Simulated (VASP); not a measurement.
**Li4B4PC2 (a cell with a defect): single point with PBE**

Crystal: Li4B4PC2 (a cell with a defect).

```xyz
11
Lattice="4.5522 0.0075 0.0319 0.0075 4.3640 -0.0172 0.0547 -0.0296 7.4315" Properties=species:S:1:pos:R:3 pbc="T T T"
C     4.7949    2.1316    1.3774
C     2.1209    0.0321    5.9255
B     1.2237    2.1814    0.2100
B     2.4372    3.1852    6.7069
B     3.3751    2.4227    0.4155
B     2.7454    1.0847    6.8733
Li    0.3705    4.1667    3.5630
Li    2.4183    2.3785    3.9645
Li    2.3362    4.2744    1.6668
Li    0.0652    1.6076    5.6633
P     4.4396    0.0610    7.5644
```

The cell was built by a generator and needn't be a form met in nature.

```yaml
Program: VASP 6.6.1
Task: single point
Functional: PBE
Potentials_or_basis: VASP PAW PBE potentials, release 64 (C, B, Li_sv, P)
Cutoff: 520 eV
k_mesh: 3 × 3 × 2
Occupations: gaussian, width 0.1 eV
Spin: no spin polarisation
```

```yaml
Largest_force: 2.971 eV/Å
Band_gap_on_the_k_mesh: none (metal or under the smearing width)
```

Forces in eV/Å, atoms in the order of the input:
```
C   -1.805 -0.454 -0.710
C   -0.193  1.537 -1.603
B    2.305  0.628  0.097
B   -0.595 -2.600  1.309
B    1.087 -0.660  0.555
B   -0.294  0.535 -0.211
Li  -0.267  0.134 -0.053
Li   0.097 -0.246  0.426
Li  -0.076  0.174 -0.649
Li   0.311 -0.023  0.215
P   -0.570  0.973  0.625
```

Levels at points of the mesh, in eV from the Fermi level:
```tsv
k point	band 14	band 15	band 16	band 17	band 18	band 19	band 20	band 21	band 22	band 23
(0.00, 0.00, 0.00)	-4.03	-2.14	-1.82	-1.21	-0.55	-0.27	0.21	0.33	1.47	2.02
(0.00, 0.00, 0.50)	-3.57	-2.56	-2.09	-1.17	-0.49	-0.07	0.07	0.36	1.61	1.83
```

Wall time 49 s on 1 thread of Intel(R) Xeon(R) Platinum 8488C (Sapphire Rapids), with other jobs on the host, peak memory 0.25 GiB.

Caveat: the k mesh is coarse (spacing up to 0.48 Å⁻¹), so the values aren't converged.
